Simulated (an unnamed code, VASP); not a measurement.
# Cross-check of Zr2CCl2 (Zr2CCl2 MXene bilayer, AB) between VASP and the unnamed code

One calculation is typed for both programs; each brings its own data sets. How far apart do they land? Of the first pair: The structure shown is the start of the unnamed-code relaxation below; VASP solves that cell, so the two are compared at the walk's first step.

Calculated with the unnamed code; plane waves, with VASP 6.6.1 beside it; PBE with D3(BJ).

## 1. The starting structure

The cell holds 10 atoms: 4 Cl, 4 Zr and 2 C. Cell: a = 3.289 Å, b = 3.289 Å, c = 61.766 Å, α = 90.0°, β = 90.0°, γ = 120.0°. Vacuum lies along c.

## 2. The unnamed code: relaxation, PBE with D3(BJ)

The unnamed code runs on its default PAW (the set named soft_2) files.

The two programs are compared at the cell with which this relaxation starts, whose forces are those of its first step.

input.yaml reads:

```yaml
crystal:
  lattice:
    - [3.289, 0.0, 0.0]
    - [-1.6445, 2.848357553, 0.0]
    - [0.0, 0.0, 61.7656770306]
  atoms:
    - { symbol: Cl, position: [0.3333333333, 0.6666666667, 0.3756131417] }
    - { symbol: Zr, position: [0.6666666667, 0.3333333333, 0.4042482603] }
    - { symbol: C, position: [0.0, 0.0, 0.4252591491] }
    - { symbol: Zr, position: [0.3333333333, 0.6666666667, 0.4462700379] }
    - { symbol: Cl, position: [0.6666666667, 0.3333333333, 0.4749051565] }
    - { symbol: Cl, position: [0.6666666667, 0.3333333333, 0.5250948435] }
    - { symbol: Zr, position: [0.0, 0.0, 0.5537299621] }
    - { symbol: C, position: [0.3333333333, 0.6666666667, 0.5747408509] }
    - { symbol: Zr, position: [0.6666666667, 0.3333333333, 0.5957517397] }
    - { symbol: Cl, position: [0.0, 0.0, 0.6243868583] }
  periodic: [true, true, false]
kpoints:
  mp_grid: { grid: [12, 12, 1] }
hamiltonian:
  xc: pbe
  dispersion: d3bj
scf:
  occupations: { method: fermi_dirac, width: 0.05 }
  convergence: { dr2_threshold: 1.0e-09 }
relax:
  f_tol: 0.004
  max_steps: 90
  cell: {}
output:
  write_potential: true
  write_density: true
  volumetric_format: npy
```

Command:

```sh
$ dft run input.yaml --threads 8 --pin off --max-ram 12288MiB --backend cpu --events-out ev --progress --plain --runs-dir out
```

Numbers of over 12 decimals in the logs are rounded to 6 here.

Log:

```text
Warning: relax.cell: scf.convergence.dr2_threshold = 1e-9 eV is looser than the 1.55420063816e-10 eV advised for a relaxation that steers and ends on the stress (1e-10 eV for each atom of the cell: 10, times the square of relax.cell.stress_2d_tol = 0.05 N/m over 25.4 Å (the atoms' height at the walk's start and 5 Å past either face), 1.971e-2 GPa, over a crystal's default 0.05). What an SCF threshold leaves in a stress goes as its square root, and in the free energy as the threshold itself, and one threshold admits the most on a small cell: [figures from the program's tests cut] Set scf.convergence.dr2_threshold to 1.55420063816e-10 eV or tighter. [rest of the remark cut]
Engine: dft, x86_64-unknown-linux-gnu
Pseudopotentials: kind: paw
Pseudopotential: Cl, paw, valence charge 7, recommended cutoff 420 eV (normal), Cl.paw
Pseudopotential: Zr, paw, valence charge 12, recommended cutoff 420 eV (normal), Zr.paw
Pseudopotential: C, paw, valence charge 4, recommended cutoff 420 eV (normal), C.paw
Functional definition: PBE
  parameter kappa = 0.804
  parameter beta = 0.066725
  exchange = pbe_x(kappa = kappa, mu = beta*pi^2/3)
  correlation = pbe_c(beta = beta)
Crystal: 10 atoms, lattice volume = 578.636 Å³
Basis set: ecut = 420 eV, 11499 PW (Γ), exchange–correlation on 48×48×864 points (8 copies of the dense FFT grid, shifted against one another)
Bands: 52, of which v1, the nominal top of the filled ones, is band 42 counted from 1 (41 counted from 0)
Symmetry: 12 space group operations
Space group: P-3m1 (ITA 164), of the structure as read, at distance tolerance 8.3e-5 Å
k-points: 19 of 144
Non-local potential: Cl, projectors of the file, l = 0: 2, l = 1: 2, l = 2: 2
Non-local potential: Zr, projectors of the file, l = 0: 3, l = 1: 2, l = 2: 2, l = 3: 2
Non-local potential: C, projectors of the file, l = 0: 2, l = 1: 2, l = 2: 1
PAW form: soft (Blöchl's): semilocal exchange-correlation on the pseudo side does not see the compensation charge
PAW one-centre angular grid: Cl, 110 points (default); XC on 64 Gauss nodes
PAW one-centre angular grid: Zr, 590 points (default); XC on 64 Gauss nodes
PAW one-centre angular grid: C, 110 points (default); XC on 64 Gauss nodes
Initial density: superposition of atomic densities (neutral atoms: chi_scale 0, normalization atom), corrected by the library's trained network
Initial wavefunctions: pseudopotential atomic-orbital guess
Functional: x = pbe(κ = 0.804, μ = 0.219515), c = pbe(β = 0.066725)
SCF iter   1: F=—  HF=-21572.864560 eV  |F-HF|=—  |Δ(HF+E_count)|=         —  Δρ=2.78e-3  dr2=3.48e-1  ethr=1.77e-3  ⟨swp⟩=12.2  Hψ=6122  notcnv=0  defer=6
preconditioner: auto → LDOS  [metal: Δε(μ)=0.041 eV  Ē_g=9.122 eV  σ=0.050 eV  W_gap=0.20  n_scr=38 (ndim 8)  ℏωp=11.1 eV  f_vac=0.696  D(μ)=3.44/eV (n_scr^D=20)  β→1.0]
SCF iter   2: F=—  HF=-21572.823550 eV  |F-HF|=—  |Δ(HF+E_count)|=   4.10e-2  Δρ=2.35e-3  dr2=6.14e-2  ethr=4.15e-4  ⟨swp⟩=4.2  Hψ=2175  notcnv=0  defer=64
SCF iter   3: F=—  HF=-21572.811935 eV  |F-HF|=—  |Δ(HF+E_count)|=   1.16e-2  Δρ=7.02e-4  dr2=5.78e-3  ethr=7.31e-5  ⟨swp⟩=3.1  Hψ=2008  notcnv=0  defer=64
SCF iter   4: F=—  HF=-21572.810863 eV  |F-HF|=—  |Δ(HF+E_count)|=   1.07e-3  Δρ=1.53e-4  dr2=2.36e-4  ethr=6.88e-6  ⟨swp⟩=3.2  Hψ=1979  notcnv=0  defer=64
SCF iter   5: F=—  HF=-21572.810859 eV  |F-HF|=—  |Δ(HF+E_count)|=   3.57e-6  Δρ=5.31e-5  dr2=1.83e-5  ethr=2.81e-7  ⟨swp⟩=3.6  Hψ=2253  notcnv=0  defer=64
SCF iter   6: F=—  HF=-21572.810832 eV  |F-HF|=—  |Δ(HF+E_count)|=   2.73e-5  Δρ=1.66e-5  dr2=1.61e-6  ethr=2.18e-8  ⟨swp⟩=3.5  Hψ=2088  notcnv=0  defer=64
SCF iter   7: F=—  HF=-21572.810864 eV  |F-HF|=—  |Δ(HF+E_count)|=   3.22e-5  Δρ=5.85e-6  dr2=1.67e-7  ethr=1.92e-9  ⟨swp⟩=2.9  Hψ=2061  notcnv=0  defer=64
SCF iter   8: F=—  HF=-21572.810864 eV  |F-HF|=—  |Δ(HF+E_count)|=   1.70e-7  Δρ=1.70e-6  dr2=1.06e-8  ethr=1.99e-10  ⟨swp⟩=3.5  Hψ=2298  notcnv=0  defer=64
SCF iter   9: F=—  HF=-21572.810864 eV  |F-HF|=—  |Δ(HF+E_count)|=   4.51e-8  Δρ=6.52e-7  dr2=2.58e-9  ethr=1.19e-12  ⟨swp⟩=13.3  Hψ=8832  notcnv=0
SCF iter  10: F=-21572.810864 eV  HF=-21572.810864 eV  |F-HF|=2.32e-9  |Δ(HF+E_count)|=   3.01e-9  Δρ=1.43e-7  dr2=1.79e-10  ethr=1.19e-12  ⟨swp⟩=11.2  Hψ=7572  notcnv=0
SCF 1 converged in 10 iterations: F = -21572.810864 eV  dr2 = 1.79e-10
[...]
Crystal: 10 atoms, lattice volume = 621.607 Å³
[...]
preconditioner: auto → LDOS  [insulator: Δε(μ)=0.162 eV  Ē_g=8.989 eV  σ=0.050 eV  W_gap=0.55  n_scr=38 (ndim 8)  ℏωp=10.7 eV  f_vac=0.700  D(μ)=2.06/eV (n_scr^D=14)  ε∞_Penn≈2.4  β→1.0]
SCF iter   2: F=—  HF=-21573.376163 eV  |F-HF|=—  |Δ(HF+E_count)|=   2.46e-5  Δρ=6.79e-5  dr2=7.27e-5  ethr=3.88e-7  ⟨swp⟩=2.8  Hψ=1684  notcnv=0
SCF iter   3: F=—  HF=-21573.376140 eV  |F-HF|=—  |Δ(HF+E_count)|=   2.27e-5  Δρ=3.62e-5  dr2=1.53e-5  ethr=8.66e-8  ⟨swp⟩=2.9  Hψ=1639  notcnv=0
SCF iter   4: F=—  HF=-21573.376143 eV  |F-HF|=—  |Δ(HF+E_count)|=   3.15e-6  Δρ=5.38e-6  dr2=3.63e-7  ethr=1.82e-8  ⟨swp⟩=2.9  Hψ=1667  notcnv=0
SCF iter   5: F=—  HF=-21573.376158 eV  |F-HF|=—  |Δ(HF+E_count)|=   1.49e-5  Δρ=1.72e-6  dr2=2.01e-8  ethr=4.32e-10  ⟨swp⟩=3.7  Hψ=2287  notcnv=0
SCF iter   6: F=—  HF=-21573.376158 eV  |F-HF|=—  |Δ(HF+E_count)|=   1.27e-8  Δρ=5.86e-7  dr2=2.04e-9  ethr=2.39e-11  ⟨swp⟩=3.2  Hψ=2175  notcnv=0
SCF iter   7: F=-21573.376158 eV  HF=-21573.376158 eV  |F-HF|=3.91e-9  |Δ(HF+E_count)|=   7.41e-9  Δρ=2.07e-7  dr2=3.64e-10  ethr=1.19e-12  ⟨swp⟩=11.6  Hψ=8099  notcnv=0
SCF 8 converged in 7 iterations: F = -21573.376158 eV  dr2 = 3.64e-10
relax step   8: F+E_penalty+E_count = -21573.37615795 eV  Δ(F+E_penalty+E_count) = +1.408e-5 eV  max|allowed force component| = 6.529e-4 eV/Å  Δτ_max = 0.0026 Å  P = +0.007 N/m  Ω = 621.607 Å³  energy of the carried Pulay correction = -3.518e-5 eV  fix = [c, alpha, beta]  reactions: c +0.000 N/m  (7 SCF iters, accepted)
iter 1 solved again at ethr=1.07e-7 eV; its pass at ethr=3.10e-3 eV (dr2=8.99e-5 eV) is discarded
SCF iter   1: F=—  HF=-21573.376170 eV  |F-HF|=—  |Δ(HF+E_count)|=         —  Δρ=1.30e-6  dr2=2.86e-9  ethr=1.07e-7  ⟨swp⟩=7.4  Hψ=11204  notcnv=0
eigensolver tolerance schedule: the retry pair's looser diagonalisation over-reported the residual by 31402.09 of it (diagonalisation noise at an unbounded share of the residual, at the tolerance the schedule requests for it); recorded, not acted on — ethr = c·dr2/N_el stays at c = 1.0e-1
SCF iter   2: F=—  HF=-21573.376193 eV  |F-HF|=—  |Δ(HF+E_count)|=   2.31e-5  Δρ=8.53e-7  dr2=4.92e-9  ethr=3.41e-12  ⟨swp⟩=6.7  Hψ=4694  notcnv=0
SCF iter   3: F=-21573.376193 eV  HF=-21573.376193 eV  |F-HF|=2.97e-9  |Δ(HF+E_count)|=   4.82e-9  Δρ=3.77e-7  dr2=5.17e-10  ethr=1.19e-12  ⟨swp⟩=17.2  Hψ=9627  notcnv=0
SCF 9 converged in 3 iterations: F = -21573.376193 eV  dr2 = 5.17e-10
relax step   9: F+E_penalty+E_count = -21573.37619322 eV  Δ(F+E_penalty+E_count) = -3.527e-5 eV  max|allowed force component| = 6.556e-4 eV/Å  Δτ_max = 0.0000 Å  P = +0.007 N/m  Ω = 621.607 Å³  fix = [c, alpha, beta]  reactions: c +0.000 N/m  stress off target by 7.18e-3 N/m on what of the cell is left free  SCF on the basis re-selected at this cell (its energy is not comparable with the rows above)  (3 SCF iters)
basis re-selected at this cell: Δ(F+E_penalty+E_count) = -3.527e-5 eV, ΔP = +0.000 N/m vs the last step (what re-selecting the basis moved, of the pressure what is left beyond the Pulay correction that the steps carried, after the strain that the cell walked since its last selection, with what the two solves' SCF thresholds leave and, on support functions, any second-order correction that the steps lacked; it is no m [...]
SCF converged after 3 iterations
Free energy (F): -21573.376193 eV
Harris-Foulkes:  -21573.376193 eV  (|F-HF|=2.97e-9)
Internal energy: -21573.357818 eV  (E = F + TS)
E sigma→0 (E₀):  -21573.367006 eV
Entropy (-TS):   -0.018375 eV (-1.838 meV/atom)
Fermi energy:    -4.296353 eV
--- Per-component energies (eV) ---
  E_band       = -1761.027944
  E_kinetic    = 2165.334782
  E_local      = -610877.675888  (includes V_loc(G=0)·N_el)
  E_nonlocal   = 482.016655
  E_hartree    = 304084.843305
  E_xc         = -1179.059962
  E_vxc        = -1381.563975  (∫ρ·V_xc dr)
  E_paw        = -14649.235082  (= ΣΔE_a)
  E_vpaw       = -318.823905  (= ΣTr[D̂ρ^β])
  E_aug_tail   = 0.000474  (compensation charges beyond the density's cutoff)
  E_ewald      = 298403.480086
  E_disp       = -3.062188  (pairwise vdW)
  E_smearing   = -0.018375  (= −TS)
  E_closure    = -0.000000  (closes the sum)
  Σ components = -21573.376193   (vs F -21573.376193, Δ=0.00e0)
--- Forces (eV/Å), atoms counted from 1 ---
  atom   1  Cl     0.00000000     0.00000000    -0.00045919
  atom   2  Zr    -0.00000000    -0.00000000    -0.00045334
  atom   3  C      0.00000000     0.00000000     0.00065558
  atom   4  Zr     0.00000000     0.00000000    -0.00024637
  atom   5  Cl    -0.00000000    -0.00000000     0.00057204
  atom   6  Cl     0.00000000     0.00000000    -0.00057204
  atom   7  Zr     0.00000000    -0.00000000     0.00024637
  atom   8  C     -0.00000000    -0.00000000    -0.00065558
  atom   9  Zr     0.00000000     0.00000000     0.00045334
  atom  10  Cl     0.00000000    -0.00000000     0.00045919
  max |Σ_I F_I| component: 9.25e-18 eV/Å
--- 2D stress c σ (N/m, compression-positive) ---
        0.007184      -0.000000      -0.000000
       -0.000000       0.007184      -0.000000
       -0.000000      -0.000000       0.000000
  P = ½ c Tr σ = 0.0072 N/m
--- Band table (eV; the first three rows and the last of 19) ---
  k-point 0: bands = [... 38 lower, -6.9545, -6.9545, -4.2588, -4.2588, -4.2581, -4.2581, -3.8097, -3.7495, ... 6 higher]
  k-point 1: bands = [... 38 lower, -7.0458, -7.0293, -4.4611, -4.4586, -4.1096, -4.1077, -3.7473, -3.6837, ... 6 higher]
  k-point 2: bands = [... 38 lower, -7.1704, -7.1578, -4.9770, -4.9661, -3.7061, -3.7021, -3.5593, -3.4915, ... 6 higher]
  k-point 18: bands = [... 38 lower, -7.2574, -7.2574, -3.7350, -3.7350, -3.3688, -3.3139, -3.3139, -3.2457, ... 6 higher]
  the weakly bound empty levels are not read free of the cell's end (no_gap_told)
--- Relaxed structure (7 steps of the walk, 7 accepted, 2 SCFs on fresh bases) ---
  F+E_penalty+E_count = -21573.37619322 eV   max|allowed force component| = 6.556e-4 eV/Å   (the final SCF, on the basis selected at the relaxed cell)
  cell:  # Å, volume = 621.6065 Å³
    - [3.408936, 0.0, 0]
    - [-1.704468, 2.952225, 0]
    - [0, 0, 61.7656770306]
  atoms:
    - { symbol: Cl, position: [0.333333, 0.666667, 0.375404] }
    - { symbol: Zr, position: [0.666667, 0.333333, 0.404400] }
    - { symbol: C, position: [2.3289902875907508e-18, 1.1102230246493903e-17, 0.423767] }
    - { symbol: Zr, position: [0.333333, 0.666667, 0.443144] }
    - { symbol: Cl, position: [0.666667, 0.333333, 0.472050] }
    - { symbol: Cl, position: [0.666667, 0.333333, 0.527950] }
    - { symbol: Zr, position: [1.3447932796601457e-17, 1.110223024649391e-17, 0.556856] }
    - { symbol: C, position: [0.333333, 0.666667, 0.576233] }
    - { symbol: Zr, position: [0.666667, 0.333333, 0.595600] }
    - { symbol: Cl, position: [6.42559357912969e-18, 1.1102230246493893e-17, 0.624596] }
```

It took 58 s on 8 threads of AMD EPYC 7R32 (Zen 2), shared host; peak memory 2.2 GiB.

Reading the cycles: dr2 is the Hartree energy of the density residual (eV), the measure of convergence; HF is the Harris–Foulkes estimate of the energy, which meets the free energy F at convergence.

(Part 1 of 2 ends here.)

[Lines on the potential files, build, host, timing and source positions are cut from VASP's logs without a mark.]

[Logs are printed without paths, hosts, clocks, repeated set-up lines and the standing remarks that a program may print on its own settings, such as how far it seeks lower states.]

[Hosts, paths, dates, database ids (printed as entryN), source tags and the programs' standing remarks are cut or masked in the printed files.]

[VASP runs that did not converge can be left out without a line of their own.]
